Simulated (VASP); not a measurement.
OSZICAR of a VASP run on Li$_{3}$Ca (space group Pm-3m):

OSZICAR:
```
       N       E                     dE             d eps       ncg     rms          rms(c)
DAV:   1     0.107859648036E+03    0.10786E+03   -0.78786E+03  1464   0.118E+03
DAV:   2     0.616039193677E+01   -0.10170E+03   -0.10057E+03  1611   0.310E+02
DAV:   3    -0.635871338928E+01   -0.12519E+02   -0.12446E+02  2862   0.658E+01
DAV:   4    -0.734699155299E+01   -0.98828E+00   -0.98400E+00  1910   0.273E+01
DAV:   5    -0.745575322346E+01   -0.10876E+00   -0.10875E+00  2399   0.576E+00    0.249E+00
DAV:   6    -0.743156231273E+01    0.24191E-01   -0.28027E-02  2154   0.165E+00    0.145E+00
DAV:   7    -0.741935735179E+01    0.12205E-01   -0.36420E-02  2344   0.140E+00    0.111E-01
DAV:   8    -0.741975122203E+01   -0.39387E-03   -0.27053E-03  2148   0.385E-01    0.528E-02
DAV:   9    -0.741974248716E+01    0.87349E-05   -0.18039E-04  2604   0.765E-02    0.716E-03
DAV:  10    -0.741974239652E+01    0.90646E-07   -0.13860E-05  2310   0.183E-02    0.315E-03
DAV:  11    -0.741974133456E+01    0.10620E-05   -0.91874E-07  2332   0.527E-03    0.187E-03
DAV:  12    -0.741974113226E+01    0.20231E-06   -0.26566E-07  2651   0.403E-03    0.161E-03
DAV:  13    -0.741974114410E+01   -0.11847E-07   -0.15228E-08  1444   0.865E-04    0.922E-04
DAV:  14    -0.741974110232E+01    0.41785E-07   -0.83356E-09   983   0.920E-04    0.928E-05
DAV:  15    -0.741974109854E+01    0.37803E-08   -0.29775E-09   923   0.373E-04
   1 F= -.74197411E+01 E0= -.73687741E+01  d E =-.101934E+00
 Linear response reoptimize wavefunctions
DAV:   1    -0.741974110053E+01   -0.19927E-08   -0.20163E-09  1252   0.205E-04
DAV:   2    -0.741974110056E+01   -0.31378E-10   -0.60011E-10   923   0.102E-04
 Linear response DOF=           3
 Linear response progress:
  Degree of freedom:   1/  3
       N       E                     dE             d eps       ncg     rms          rms(c)
RMM:   1    -0.179475788249E+00   -0.17948E+00    0.20486E+00  4158   0.155E+01
RMM:   2    -0.184165885830E+00   -0.46901E-02   -0.22006E-02  5897   0.967E-01    0.528E-02
RMM:   3    -0.184381507538E+00   -0.21562E-03   -0.35765E-03  6099   0.387E-01    0.253E-02
RMM:   4    -0.184318760525E+00    0.62747E-04   -0.52676E-04  6636   0.165E-01    0.681E-03
RMM:   5    -0.184317766130E+00    0.99440E-06   -0.10622E-04  6866   0.606E-02    0.115E-03
RMM:   6    -0.184337400689E+00   -0.19635E-04   -0.50821E-05  7432   0.298E-02    0.821E-04
RMM:   7    -0.184354060538E+00   -0.16660E-04   -0.27037E-05  7731   0.168E-02    0.510E-04
RMM:   8    -0.184373885752E+00   -0.19825E-04   -0.35309E-05  7292   0.126E-02    0.174E-04
RMM:   9    -0.184373685554E+00    0.20020E-06   -0.26728E-05  7587   0.104E-02    0.915E-05
RMM:  10    -0.184374081432E+00   -0.39588E-06   -0.20730E-05  8262   0.923E-03    0.949E-05
RMM:  11    -0.184374518517E+00   -0.43708E-06   -0.36514E-05  7828   0.862E-03    0.124E-04
RMM:  12    -0.184375658016E+00   -0.11395E-05   -0.46346E-05  7038   0.833E-03    0.944E-05
RMM:  13    -0.184376048654E+00   -0.39064E-06   -0.41921E-05  7401   0.791E-03    0.958E-05
RMM:  14    -0.184376238567E+00   -0.18991E-06   -0.40909E-05  7262   0.761E-03    0.118E-04
RMM:  15    -0.184378347303E+00   -0.21087E-05   -0.38133E-05  6729   0.749E-03    0.113E-04
 Linear response progress:
  Degree of freedom:   2/  3
       N       E                     dE             d eps       ncg     rms          rms(c)
RMM:   1    -0.179153999710E+00   -0.17915E+00    0.27157E+00  7013   0.166E+01
RMM:   2    -0.183341330843E+00   -0.41873E-02   -0.22723E-02 10414   0.998E-01    0.509E-02
RMM:   3    -0.183563270873E+00   -0.22194E-03   -0.34336E-03 11004   0.399E-01    0.241E-02
RMM:   4    -0.183521805114E+00    0.41466E-04   -0.63408E-04 11865   0.181E-01    0.581E-03
RMM:   5    -0.183535645503E+00   -0.13840E-04   -0.13016E-04 12332   0.663E-02    0.123E-03
RMM:   6    -0.183559443360E+00   -0.23798E-04   -0.74349E-05 13056   0.381E-02    0.970E-04
RMM:   7    -0.183591588176E+00   -0.32145E-04   -0.37024E-05 13036   0.204E-02    0.256E-04
RMM:   8    -0.183596961649E+00   -0.53735E-05   -0.32354E-05 14022   0.151E-02    0.229E-04
RMM:   9    -0.183601167681E+00   -0.42060E-05   -0.18231E-05 13664   0.118E-02    0.150E-04
RMM:  10    -0.183600169076E+00    0.99861E-06    0.23661E-06 12588   0.106E-02    0.129E-04
RMM:  11    -0.183603020267E+00   -0.28512E-05    0.19344E-06 13054   0.976E-03    0.380E-05
RMM:  12    -0.183603425067E+00   -0.40480E-06   -0.23194E-07 14262   0.911E-03    0.487E-05
RMM:  13    -0.183603951359E+00   -0.52629E-06    0.10911E-07 13849   0.860E-03    0.474E-05
RMM:  14    -0.183603788196E+00    0.16316E-06   -0.13105E-06 13028   0.822E-03    0.840E-05
RMM:  15    -0.183604742974E+00   -0.95478E-06   -0.71032E-07 12365   0.790E-03    0.621E-05
RMM:  16    -0.183605553388E+00   -0.81041E-06   -0.17658E-07 13355   0.762E-03    0.486E-05
RMM:  17    -0.183605663427E+00   -0.11004E-06   -0.59348E-07 14009   0.735E-03    0.642E-05
RMM:  18    -0.183605859537E+00   -0.19611E-06   -0.27544E-07 13807   0.713E-03    0.744E-05
RMM:  19    -0.183606055394E+00   -0.19586E-06   -0.35207E-07 12783   0.694E-03    0.857E-05
RMM:  20    -0.183606228828E+00   -0.17343E-06   -0.98093E-08 12857   0.676E-03    0.963E-05
RMM:  21    -0.183606414655E+00   -0.18583E-06   -0.32938E-07 12305   0.660E-03    0.106E-04
RMM:  22    -0.183606580070E+00   -0.16542E-06   -0.19849E-07 11810   0.645E-03    0.116E-04
RMM:  23    -0.183606737283E+00   -0.15721E-06   -0.87268E-08 11525   0.631E-03    0.125E-04
RMM:  24    -0.183606888030E+00   -0.15075E-06    0.22436E-08 11507   0.618E-03    0.134E-04
RMM:  25    -0.183607055750E+00   -0.16772E-06    0.93090E-08 11443   0.605E-03    0.142E-04
RMM:  26    -0.183607150406E+00   -0.94656E-07    0.24401E-07 11593   0.594E-03    0.154E-04
RMM:  27    -0.183607302223E+00   -0.15182E-06    0.29806E-07 10712   0.583E-03    0.161E-04
RMM:  28    -0.183607466867E+00   -0.16464E-06    0.53570E-07 10661   0.572E-03    0.169E-04
 Linear response progress:
  Degree of freedom:   3/  3
       N       E                     dE             d eps       ncg     rms          rms(c)
RMM:   1    -0.450804648696E+00   -0.45080E+00    0.26178E+00  3542   0.142E+01
RMM:   2    -0.410251567453E+00    0.40553E-01   -0.10763E-01  5226   0.218E+00    0.101E-01
RMM:   3    -0.412001273650E+00   -0.17497E-02   -0.18633E-02  6460   0.727E-01    0.901E-02
RMM:   4    -0.413151049074E+00   -0.11498E-02   -0.32053E-03  6928   0.252E-01    0.737E-02
RMM:   5    -0.413199336822E+00   -0.48288E-04   -0.11726E-03  6735   0.177E-01    0.215E-02
RMM:   6    -0.413279181186E+00   -0.79844E-04   -0.36475E-04  7141   0.855E-02    0.695E-03
RMM:   7    -0.413120218362E+00    0.15896E-03   -0.17427E-04  6763   0.649E-02    0.304E-02
RMM:   8    -0.413236015353E+00   -0.11580E-03   -0.86468E-05  6676   0.451E-02    0.292E-03
RMM:   9    -0.413232682580E+00    0.33328E-05   -0.44940E-05  7082   0.237E-02    0.118E-03
RMM:  10    -0.413214663287E+00    0.18019E-04   -0.42991E-05  7397   0.160E-02    0.922E-04
RMM:  11    -0.413223377674E+00   -0.87144E-05   -0.33720E-05  7513   0.115E-02    0.551E-04
RMM:  12    -0.413221833959E+00    0.15437E-05   -0.31650E-05  8058   0.882E-03    0.410E-04
RMM:  13    -0.413222152561E+00   -0.31860E-06   -0.18825E-05  7701   0.699E-03    0.464E-04
RMM:  14    -0.413220070964E+00    0.20816E-05   -0.23554E-05  7716   0.578E-03    0.384E-04
RMM:  15    -0.413217862626E+00    0.22083E-05   -0.15471E-05  7771   0.478E-03    0.364E-04
RMM:  16    -0.413216893508E+00    0.96912E-06   -0.15194E-05  7800   0.401E-03    0.334E-04
RMM:  17    -0.413217103337E+00   -0.20983E-06   -0.11301E-05  7047   0.350E-03    0.286E-04
RMM:  18    -0.413217403471E+00   -0.30013E-06   -0.10484E-05  7863   0.302E-03    0.293E-04
RMM:  19    -0.413216977095E+00    0.42638E-06   -0.82053E-06  7660   0.264E-03    0.305E-04
 Linear response finished
```

### Question
Which electronic solver shows in the log?

### Answer
The ground state was solved by blocked Davidson (DAV lines), as ALGO = Normal asks. The RMM lines belong to the linear-response part (IBRION = 8), which solves for the response to each displacement, and don't mean that ALGO was Fast or VeryFast.

### Question
Can the final energy be trusted as converged?

### Answer
Yes, the ground-state energy converged: the last changes in its loop, before the linear response, are below EDIFF = 1E-8. NELM was 100 (PBE GGA, plane waves, VASP's PBE PAW potentials (set 64)).

The structure was generated: Li3Ca was put into an ordered model structure, which need not be its known phase. The cell was not relaxed at this level. The run is one of a series of settings (EDIFF = 1E-8, IBRION = 8, LEPSILON = .FALSE., NSW = 1 against the base run), some of them coarse on purpose. The electron count is odd and the run is not spin-polarised, which forces a metal.
